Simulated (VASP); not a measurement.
VASP ran on this input.

INCAR:
```
SYSTEM = AlB2
PREC = Accurate
ENCUT = 520
EDIFF = 1E-6
NELM = 60
ALGO = Normal
LREAL = .FALSE.
LASPH = .TRUE.
ISMEAR = 1
SIGMA = 0.1
GGA = PE
LWAVE = .FALSE.
LCHARG = .FALSE.
ISIF = 2
IMIX = 1
AMIX = 1.2
BMIX = 0.0001
```

POSCAR:
```
AlB2
1
    1.5351000000    -2.6588710000     0.0000000000
    1.5351000000     2.6588710000     0.0000000000
    0.0000000000     0.0000000000     3.3252000000
Al B
1 2
Direct
  0.0000000000   0.0000000000   0.0000000000
  0.3333330000   0.6666670000   0.5000000000
  0.6666670000   0.3333330000   0.5000000000
```

KPOINTS:
```
Automatic mesh
0
Gamma
9 9 7
0 0 0
```

POTCAR, in this order: Al B (PBE.64 set). Program: vasp_std.

Does this input run properly? What does VASP do?

There is a fault: simple mixing (IMIX = 1) with AMIX above 1 overshoots. Convergence was not reached. Against the sound run, the energy per atom (σ→0) falls by 58.827 eV/atom; the pressure rises by 405.01 GPa.

standard output:
```
...
  3.223505268405959E-004
 WARNING: Sub-Space-Matrix is not hermitian in DAV           33
 -1.411306825698184E-004
DAV:  58    -0.192121553721E+03    0.67214E+02   -0.23765E+03  1336   0.248E+02    0.525E+01
 WARNING: Sub-Space-Matrix is not hermitian in DAV            8
 -7.039322542866762E-004
 WARNING: Sub-Space-Matrix is not hermitian in DAV            9
  1.701014416889487E-004
 WARNING: Sub-Space-Matrix is not hermitian in DAV           17
 -2.421292787360119E-005
 WARNING: Sub-Space-Matrix is not hermitian in DAV           18
  8.797887038596389E-005
 WARNING: Sub-Space-Matrix is not hermitian in DAV           19
  3.721890242327878E-005
 WARNING: Sub-Space-Matrix is not hermitian in DAV           21
  2.085895668853279E-005
 WARNING: Sub-Space-Matrix is not hermitian in DAV           25
  1.377499390980608E-004
 WARNING: Sub-Space-Matrix is not hermitian in DAV           26
 -1.981152541929112E-004
 WARNING: Sub-Space-Matrix is not hermitian in DAV           33
 -3.902628437047725E-005
 WARNING: Sub-Space-Matrix is not hermitian in DAV           34
  1.274000378385535E-004
 WARNING: Sub-Space-Matrix is not hermitian in DAV           35
  3.665861260938044E-005
 WARNING: Sub-Space-Matrix is not hermitian in DAV           36
 -2.536180829809700E-005
DAV:  59    -0.258613788895E+03   -0.66492E+02   -0.38317E+03  1320   0.274E+02    0.519E+01
 WARNING: Sub-Space-Matrix is not hermitian in DAV           17
 -2.278953772412493E-004
 WARNING: Sub-Space-Matrix is not hermitian in DAV           23
  7.372867025920767E-004
 WARNING: Sub-Space-Matrix is not hermitian in DAV           24
 -6.528855471264617E-004
 WARNING: Sub-Space-Matrix is not hermitian in DAV           25
  3.502816276024857E-004
 WARNING: Sub-Space-Matrix is not hermitian in DAV           33
  3.161333748650054E-004
DAV:  60    -0.193702297168E+03    0.64911E+02   -0.23992E+03  1352   0.250E+02

 -----------------------------------------------------------------------------
|                                                                             |
|           W    W    AA    RRRRR   N    N  II  N    N   GGGG   !!!           |
|           W    W   A  A   R    R  NN   N  II  NN   N  G    G  !!!           |
|           W    W  A    A  R    R  N N  N  II  N N  N  G       !!!           |
|           W WW W  AAAAAA  RRRRR   N  N N  II  N  N N  G  GGG   !            |
|           WW  WW  A    A  R   R   N   NN  II  N   NN  G    G                |
|           W    W  A    A  R    R  N    N  II  N    N   GGGG   !!!           |
|                                                                             |
|     The electronic self-consistency was not achieved in the given           |
|     number of steps (NELM). The forces and other quantities evaluated       |
|     might not be reliable so examine the results carefully. If you find     |
|     spurious results, we suggest increasing NELM, if you were close to      |
|     convergence or switching to a different ALGO or adjusting the           |
|     density mixing parameters otherwise.                                    |
|                                                                             |
 -----------------------------------------------------------------------------

   1 F= -.19370230E+03 E0= -.19370193E+03  d E =-.110400E-02
```

File OUTCAR:
```
------------------------ aborting loop EDIFF was not reached (unconverged)  ----------------------------
  FORCE on cell =-STRESS in cart. coord.  units (eV):
  Direction    XX          YY          ZZ          XY          YZ          ZX
  --------------------------------------------------------------------------------------
  Total      139.7329029    139.7328825    -78.4153005      0.0000000      0.0000000      0.0000000
  in kB     8247.5993835   8247.5981756  -4628.3872365      0.0000000      0.0000000      0.0000000
  external PRESSURE =    3955.6034409 kB  Pullay stress =       0.0000000 kB
  volume of cell :       27.14
      direct lattice vectors                 reciprocal lattice vectors
     1.535100000 -2.658871000  0.000000000     0.325711680 -0.188049740  0.000000000
     1.535100000  2.658871000  0.000000000     0.325711680  0.188049740  0.000000000
     0.000000000  0.000000000  3.325200000     0.000000000  0.000000000  0.300733790
 POSITION                                       TOTAL-FORCE (eV/Angst)
 -----------------------------------------------------------------------------------
      0.00000      0.00000      0.00000         0.000000      0.000000      0.000000
      1.53510      0.88629      1.66260        -0.000000      0.000000      0.000000
      1.53510     -0.88629      1.66260         0.000000     -0.000000      0.000000
 -----------------------------------------------------------------------------------
    total drift:                               -0.000000     -0.000000      0.000000
  FREE ENERGIE OF THE ION-ELECTRON SYSTEM (eV)
  ---------------------------------------------------
  free  energy   TOTEN  =      -193.7022971680 eV

  energy  without entropy=     -193.7011931636  energy(sigma->0) =     -193.70192917
```
(Selected blocks of OUTCAR.)

To mend it, remove IMIX, remove AMIX, remove BMIX.

The mended run (PBE GGA, plane waves, VASP's PBE PAW potentials (set 64)) converges, and its OSZICAR ends with
```
   1 F= -.17220883E+02 E0= -.17220797E+02  d E =-.256961E-03
```

The compound is AlB2 in the AlB2 type structure. The cell was not relaxed at this level. The electron count is odd and the run is not spin-polarised, which forces a metal.
